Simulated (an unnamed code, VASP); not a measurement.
# Cross-check of SnO2 between VASP and the unnamed code, part 2 of 3

One calculation is typed for both programs; each brings its own data sets. How far apart do they land? The cell is taken from a series of runs on this material, whose earlier steps may have relaxed, scaled, displaced or heated it; both programs get it as it stands.

VASP 6.6.1 and the unnamed code.

So far: The structure; VASP: zone-centre phonons, PBE, pair 1.

### 3. The unnamed code: zone-centre phonons, PBE, pair 1

Level of this step: the unnamed code beside VASP: Kohn-Sham DFT, plane waves, PBE (unnamed code).

The unnamed code runs on its PAW soft_1 files.

The same cell, functional and mesh now go to the unnamed code, which takes its cutoff from its data sets.

Contents of input.yaml:

```yaml
crystal:
  lattice:
    - [3.1014260212, 0.0, 0.0]
    - [-1.5507130106, 2.6859137224, 0.0]
    - [0.0, 0.0, 28.7]
  atoms:
    - { symbol: Sn, position: [0.3333333333, 0.6666666667, 0.3484320557] }
    - { symbol: O, position: [0.6666666667, 0.3333333333, 0.3912986974] }
    - { symbol: O, position: [0.6666666667, 0.3333333333, 0.3055654141] }
  periodic: [true, true, false]
kpoints:
  mp_grid: { grid: [12, 12, 1] }
hamiltonian:
  xc: pbe
  pseudopotentials: { kind: paw, paw: { folder: soft_1 } }
scf:
  occupations: { method: fixed }
output:
  eigenvalues: true
phonons:
  method: dfpt
```

Run with:

```console
dft run input.yaml --threads 4 --pin off --max-ram 16384MiB --backend cpu --events-out ev --progress --plain --runs-dir out
```

Numbers of over 12 decimals in the logs are rounded to 6 here.

The log of the run:

```text
Warning: crystal.symmetry: narrowed to the stabiliser of the run's FFT grids — unitary ops 12 → 6. A phonons.method: dfpt run fills in the rows of the dynamical matrix that it does not solve by its symmetry operations, which is exact only for operations that map its FFT grids onto themselves: filled in by any other, the frequencies could depend on the order in which like atoms are typed, or, by more than the grids' own error, on where the crystal sits among the grids' points. Excluded: 6 operations. The run can therefore solve more perturbations, solve them on more k-points, or both, and cost more. [rest of the remark cut]
Engine: dft, aarch64-unknown-linux-gnu
Pseudopotentials: kind: paw
Pseudopotential: Sn, paw, valence charge 14, recommended cutoff 420 eV (normal), soft_1/Sn.paw
Pseudopotential: O, paw, valence charge 6, recommended cutoff 420 eV (normal), soft_1/O.paw
Functional definition: PBE
  parameter kappa = 0.804
  parameter beta = 0.066725
  exchange = pbe_x(kappa = kappa, mu = beta*pi^2/3)
  correlation = pbe_c(beta = beta)
Crystal: 3 atoms, lattice volume = 239.076 Å³
Basis set: ecut = 420 eV, 4631 PW (Γ), exchange–correlation on 48×48×384 points (8 copies of the dense FFT grid, shifted against one another)
Bands: 17, of which v1, the nominal top of the filled ones, is band 13 counted from 1 (12 counted from 0)
Symmetry: 12 space group operations
k-points: 43 of 144 (irreducible under 2 space group operations, time reversal used)
Non-local potential: Sn, projectors of the file, l = 0: 2, l = 1: 2, l = 2: 2, l = 3: 1
Non-local potential: O, projectors of the file, l = 0: 2, l = 1: 2, l = 2: 1
PAW form: soft (Blöchl's): semilocal exchange-correlation on the pseudo side does not see the compensation charge
PAW one-centre angular grid: Sn, 590 points (default); XC on 64 Gauss nodes
PAW one-centre angular grid: O, 110 points (default); XC on 64 Gauss nodes
Initial density: superposition of atomic densities (neutral atoms: chi_scale 0, normalization atom)
Initial wavefunctions: pseudopotential atomic-orbital guess
Functional: x = pbe(κ = 0.804, μ = 0.219515), c = pbe(β = 0.066725)
SCF iter   1: F=—  HF=-7160.094271 eV  |F-HF|=—  |Δ(HF+E_count)|=         —  Δρ=6.22e-2  dr2=1.12e1  ethr=3.10e-3  ⟨swp⟩=7.1  Hψ=4348  notcnv=0  defer=86
preconditioner: auto → none  [insulator: Δε(μ)=2.430 eV  Ē_g=18.638 eV  n_scr=16 (ndim 8)  ℏωp=12.2 eV  f_vac=0.799  ε∞_Penn≈1.4]
SCF iter   2: F=—  HF=-7158.581886 eV  |F-HF|=—  |Δ(HF+E_count)|=    1.51e0  Δρ=5.33e-2  dr2=5.52e0  ethr=3.10e-3  ⟨swp⟩=5.6  Hψ=2942  notcnv=0  defer=85
SCF iter   3: F=—  HF=-7157.169508 eV  |F-HF|=—  |Δ(HF+E_count)|=    1.41e0  Δρ=1.00e-2  dr2=1.15e-1  ethr=3.10e-3  ⟨swp⟩=5.1  Hψ=2570  notcnv=0  defer=83
SCF iter   4: F=—  HF=-7157.157392 eV  |F-HF|=—  |Δ(HF+E_count)|=   1.21e-2  Δρ=1.74e-3  dr2=1.18e-2  ethr=4.43e-4  ⟨swp⟩=3.7  Hψ=1963  notcnv=0  defer=85
SCF iter   5: F=—  HF=-7157.152935 eV  |F-HF|=—  |Δ(HF+E_count)|=   4.46e-3  Δρ=5.91e-4  dr2=6.59e-4  ethr=4.54e-5  ⟨swp⟩=3.6  Hψ=1587  notcnv=0  defer=86
SCF iter   6: F=—  HF=-7157.152779 eV  |F-HF|=—  |Δ(HF+E_count)|=   1.56e-4  Δρ=1.87e-4  dr2=6.34e-5  ethr=2.54e-6  ⟨swp⟩=3.4  Hψ=1875  notcnv=0  defer=85
SCF iter   7: F=—  HF=-7157.152765 eV  |F-HF|=—  |Δ(HF+E_count)|=   1.35e-5  Δρ=6.42e-5  dr2=5.89e-6  ethr=2.44e-7  ⟨swp⟩=3.0  Hψ=1629  notcnv=0  defer=85
SCF iter   8: F=—  HF=-7157.152763 eV  |F-HF|=—  |Δ(HF+E_count)|=   2.41e-6  Δρ=1.11e-5  dr2=1.87e-7  ethr=2.26e-8  ⟨swp⟩=3.4  Hψ=1642  notcnv=0  defer=85
SCF iter   9: F=—  HF=-7157.152818 eV  |F-HF|=—  |Δ(HF+E_count)|=   5.47e-5  Δρ=1.03e-6  dr2=2.00e-9  ethr=7.17e-10  ⟨swp⟩=3.7  Hψ=1640  notcnv=0  defer=85
SCF iter  10: F=-7157.152818 eV  HF=-7157.152818 eV  |F-HF|=4.37e-11  |Δ(HF+E_count)|=  6.81e-10  Δρ=1.74e-7  dr2=2.89e-11  ethr=1.00e-12  ⟨swp⟩=21.3  Hψ=9684  notcnv=0
SCF 1 converged in 10 iterations: F = -7157.152818 eV  dr2 = 2.89e-11
  Residual-converged pass: ⟨swp⟩=1.0  Hψ=905  notcnv=0  max |occ|·‖R‖ = 7.0e-9 eV (tolerance 1.0e-8 eV)  dr2=2.89e-11  dr2_onsite=2.75e-12  max |Δocc| = 0.0e0
  greatest PAW one-centre occupation: 0.995 electrons in one spin orbital (limit 2), on the Sn atom at site 0 (counted from 0), in its partial waves of l = 2
DFPT response loops at Γ: preconditioner auto → none (the input reference at scf.mixing.eps_inf says where Resta's filter doesn't serve); β = 0.50; Broyden in place of MSR1
SCF converged after 10 iterations
Free energy (F): -7157.152818 eV
Harris-Foulkes:  -7157.152818 eV  (|F-HF|=4.37e-11)
Internal energy: -7157.152818 eV  (E = F + TS)
E sigma→0 (E₀):  -7157.152818 eV
Fermi energy:    -8.451821 eV
--- Per-component energies (eV) ---
  E_band       = -525.919755
  E_kinetic    = 503.441636
  E_local      = -46081.859934  (includes V_loc(G=0)·N_el)
  E_nonlocal   = 249.415223
  E_hartree    = 22738.561337
  E_xc         = -267.489109
  E_vxc        = -261.182698  (∫ρ·V_xc dr)
  E_paw        = -4696.753068  (= ΣΔE_a)
  E_vpaw       = -412.858366  (= ΣTr[D̂ρ^β])
  E_aug_tail   = 0.001687  (compensation charges beyond the density's cutoff)
  E_ewald      = 20397.529411
  E_smearing   = -0.000000  (= −TS)
  E_closure    = -0.000000  (closes the sum)
  Σ components = -7157.152818   (vs F -7157.152818, Δ=0.00e0)
--- Band table (eV; the first three rows and the last of 43) ---
  k-point 0: bands = [... 9 lower, -9.8231, -9.2641, -9.2641, -9.1266, -7.8013, -2.7600, -0.3422, -0.1030]
  k-point 1: bands = [... 9 lower, -9.9164, -9.5303, -9.2761, -9.0836, -7.3850, -2.4251, -0.2197, 0.0404]
  k-point 2: bands = [... 9 lower, -10.1652, -10.1564, -9.3087, -8.9752, -6.6206, -1.6006, -0.1624, 0.2819]
  k-point 42: bands = [... 9 lower, -11.6832, -11.5108, -10.0012, -8.5221, -4.4221, -3.0666, 1.0083, 1.4317]
--- Phonons (Γ-DFPT): 6 representative perturbations + reference, on 43 of 144 k-points (Σ response iterations 27) ---
  ASR residual: 1.017e-4 → 0.000e0 eV/Å²; symmetrization residual: 1.064e-5 eV/Å²
  The last average, over the group as it would stand without the narrowing to the FFT grids, took up to 1.025e-6 eV/Å² of the zone centre's force constants
  ASR residual per site (eV/Å²): 1.02e-4 4.74e-5 5.84e-5
  Γ frequencies (cm⁻¹): -69.36 -69.36 0.00 0.00 0.00 324.90 324.90 513.36 619.65
  non-analytic LO–TO correction: not included (Born effective charges unavailable; polar crystals: no LO–TO splitting at Γ)
```

Wall time 36 s (4 threads of Arm Neoverse V1, shared host); peak memory 0.96 GiB.

### 4. Differences

Known differences besides the potentials themselves: fixed occupations in the unnamed code, narrow Gaussian smearing in VASP; the unnamed code cuts the interaction across the vacuum, VASP repeats the sheet without a dipole correction; the cutoff is 420 eV in the unnamed code and 600 eV in VASP. Total energies have different zeros and are not compared.

The two programs side by side:

| quantity | unnamed code | VASP | difference |
| --- | --- | --- | --- |
| optical mode 1 to 2 (imaginary, printed as negative) (cm⁻¹) | -69.4 | -47.2 | -22.2 |
| optical mode 3 to 4 (cm⁻¹) | 324.9 | 329.8 | -1.48 % |
| optical mode 5 (cm⁻¹) | 513.4 | 512.2 | +0.23 % |
| optical mode 6 (cm⁻¹) | 619.6 | 620.2 | -0.08 % |

Modes are paired by rising frequency, not by their patterns, so a pair may set unlike modes beside each other; they are those without the splitting of longitudinal modes. Where the cell holds vacuum, a pressure given here is an average over it and none of the material.

### 5. VASP: zone-centre phonons, PBE, pair 2

Second derivatives magnify differences that forces hide, and they need a tight electronic threshold.

Contents of INCAR:

```
SYSTEM = SnO2
PREC = Accurate
ENCUT = 600
EDIFF = 1E-08
NELM = 120
ISMEAR = 0
SIGMA = 0.01
LREAL = .FALSE.
ALGO = Normal
GGA = PE
NBANDS = 19
LORBIT = 11
LWAVE = .FALSE.
LCHARG = .FALSE.
ISIF = 2
IBRION = 8
LASPH = .TRUE.
GGA_COMPAT = .FALSE.
EFERMI = MIDGAP
NELMDL = -8
KPAR = 2
```

Contents of POSCAR:

```
SnO2
1.0
    3.1324402815      0.0000000000      0.0000000000
   -1.5662201407      2.6859137224      0.0000000000
    0.0000000000      0.0000000000     28.7000000000
Sn O
1 2
Direct
    0.3329089825      0.6658179650      0.3484320557
    0.6668788421      0.3337576842      0.3912513000
    0.6668788421      0.3337576842      0.3056128113
```

Contents of KPOINTS:

```
Automatic mesh
0
Gamma
12 12 1
0 0 0
```

The projector-augmented-wave data sets are Sn_d and O (PBE family, release 64).

Run with:

```console
mpirun -np 2 vasp_std
```

The log of the run:

```text
[... set-up lines as in an earlier step ...]
 entering main loop
       N       E                     dE             d eps       ncg     rms          rms(c)
DAV:   1     0.251901456903E+03    0.25190E+03   -0.12402E+04  1794   0.126E+03
DAV:   2     0.187191162848E+02   -0.23318E+03   -0.22382E+03  2239   0.284E+02
DAV:   3    -0.185359796707E+02   -0.37255E+02   -0.36744E+02  1981   0.135E+02
DAV:   4    -0.197009844689E+02   -0.11650E+01   -0.11642E+01  2332   0.292E+01
[...]
DAV:  27    -0.167301820358E+02   -0.19599E-07    0.62175E-11  1632   0.816E-05    0.573E-06
DAV:  28    -0.167301820477E+02   -0.11884E-07    0.42996E-11  1529   0.682E-05    0.483E-06
DAV:  29    -0.167301820514E+02   -0.37076E-08    0.11047E-10  1457   0.446E-05
   1 F= -.16730182E+02 E0= -.16730182E+02  d E =0.000000E+00
 Linear response reoptimize wavefunctions to high precision
DAV:   1    -0.167301820531E+02   -0.16225E-08    0.11509E-10  1493   0.335E-05
DAV:   2    -0.167301820530E+02    0.29104E-10    0.12351E-10  1321   0.161E-05
 Linear response DOF=           6
 Linear response progress:
[...]
RMM:  17    -0.357579067889E+00    0.16830E-08   -0.18530E-07  2371   0.171E-04    0.176E-07
RMM:  18    -0.357579068214E+00   -0.32466E-09   -0.17665E-07  2280   0.170E-04    0.112E-07
RMM:  19    -0.357579068762E+00   -0.54817E-09   -0.19508E-07  2245   0.170E-04    0.580E-08
 first order change of Fermi-energy   0.16317E-01
 force on displaced ion       2 direction 2 :  -0.000  -2.313  -0.102
 Linear response progress:
  Degree of freedom:   6/  6
       N       E                     dE             d eps       ncg     rms          rms(c)
RMM:   1    -0.411142374792E+00   -0.41114E+00    0.22926E-01  3288   0.405E+00
RMM:   2    -0.400145776417E+00    0.10997E-01   -0.13393E-02  2897   0.845E-01    0.207E-01
RMM:   3    -0.400550017530E+00   -0.40424E-03   -0.22931E-03  3002   0.328E-01    0.846E-02
RMM:   4    -0.400948201706E+00   -0.39818E-03   -0.24625E-04  3015   0.125E-01    0.683E-02
[...]
RMM:  22    -0.401291198438E+00    0.43490E-08   -0.23623E-07  3000   0.206E-04    0.198E-07
RMM:  23    -0.401291195394E+00    0.30448E-08   -0.24269E-07  3028   0.205E-04    0.102E-07
RMM:  24    -0.401291195104E+00    0.29002E-09   -0.23238E-07  2687   0.204E-04    0.641E-08
 first order change of Fermi-energy  -0.88007E+00
 force on displaced ion       2 direction 3 :  -0.000  -0.125 -17.173
 Linear response finished
```

OUTCAR, selected parts (step 5):

```text
  Total       -0.6435602     -0.1116084      0.0871040     -0.0000000      0.0000000      0.0000000
  in kB       -4.2701487     -0.7405439      0.5779523     -0.0000000      0.0000000      0.0000000
  external PRESSURE =      -1.4775801 kB  Pullay stress =       0.0000000 kB

 POSITION                                       TOTAL-FORCE (eV/Angst)
 -----------------------------------------------------------------------------------
      0.00000      1.78833     10.00000        -0.000000     -0.003093      0.000000
      1.56622      0.89644     11.22891         0.000000      0.001546      0.067585
      1.56622      0.89644      8.77109         0.000000      0.001546     -0.067585
 -----------------------------------------------------------------------------------
    total drift:                                0.000001      0.000525     -0.000083

[... 2 further parts left out ...]
```

### 6. The unnamed code: zone-centre phonons, PBE, pair 2

The same cell, functional and mesh now go to the unnamed code, which takes its cutoff from its data sets.

The cell is taken from a series of runs on this material, whose earlier steps may have relaxed, scaled, displaced or heated it; both programs get it as it stands.

input.yaml, the sections that differ from step 3:

```yaml
crystal:
  lattice:
    - [3.1324402815, 0.0, 0.0]
    - [-1.5662201407, 2.6859137224, 0.0]
    - [0.0, 0.0, 28.7]
  atoms:
    - { symbol: Sn, position: [0.3329089825, 0.665817965, 0.3484320557] }
    - { symbol: O, position: [0.6668788421, 0.3337576842, 0.3912513001] }
    - { symbol: O, position: [0.6668788421, 0.3337576842, 0.3056128114] }
  periodic: [true, true, false]
# kpoints, hamiltonian, scf, output, phonons: as in step 3
```

Run with:

```console
dft run input.yaml --threads 4 --pin off --max-ram 16384MiB --backend cpu --events-out ev --progress --plain --runs-dir out
```

The log of the run:

```text
[...]
Crystal: 3 atoms, lattice volume = 241.466 Å³
Basis set: ecut = 420 eV, 4679 PW (Γ), exchange–correlation on 48×48×384 points (8 copies of the dense FFT grid, shifted against one another)
Bands: 17, of which v1, the nominal top of the filled ones, is band 13 counted from 1 (12 counted from 0)
Symmetry: 4 space group operations
[...]
k-point 2: bands = [... 9 lower, -10.1961, -10.1163, -9.3188, -8.9226, -6.6597, -1.6754, -0.2009, 0.2507]
  k-point 42: bands = [... 9 lower, -11.6319, -11.4763, -9.9763, -8.4866, -4.4735, -3.0477, 0.9786, 1.3196]
[...]
ASR residual: 2.525e-4 → 0.000e0 eV/Å²; symmetrization residual: 1.373e-5 eV/Å²
[...]
ASR residual per site (eV/Å²): 2.52e-4 6.42e-5 6.77e-5
  Γ frequencies (cm⁻¹): -105.32 -85.34 0.00 0.00 0.00 316.44 320.46 506.19 618.40
[...]
[key lines of the parts left out:]
SCF converged after 10 iterations
Free energy (F): -7157.148897 eV
Fermi energy:    -8.415800 eV
```

Run time: 47 s. Hardware: 4 threads of Arm Neoverse V1, shared host; peak memory 0.96 GiB.

### 7. Comparison

Compared:

```csv
quantity,unnamed code,VASP,difference
"optical mode 1 (imaginary, printed as negative) (cm⁻¹)",-105.3,-91.7,-13.6
"optical mode 2 (imaginary, printed as negative) (cm⁻¹)",-85.3,-68.9,-16.4
optical mode 3 (cm⁻¹),316.4,321.4,-1.55 %
optical mode 4 (cm⁻¹),320.5,325.4,-1.51 %
optical mode 5 (cm⁻¹),506.2,504.8,+0.27 %
optical mode 6 (cm⁻¹),618.4,618.8,-0.07 %
```

Modes are paired by rising frequency, not by their patterns, so a pair may set unlike modes beside each other; they are those without the splitting of longitudinal modes. Where the cell holds vacuum, a pressure given here is an average over it and none of the material.

[end of part 2 of 3]

[Lines on the potential files, build, host, timing and source positions are cut from VASP's logs without a mark.]

[Logs are printed without paths, hosts, clocks, repeated set-up lines and the standing remarks that a program may print on its own settings, such as how far it seeks lower states.]

[Hosts, paths, dates, database ids (printed as entryN), source tags and the programs' standing remarks are cut or masked in the printed files.]

[VASP runs that did not converge can be left out without a line of their own.]
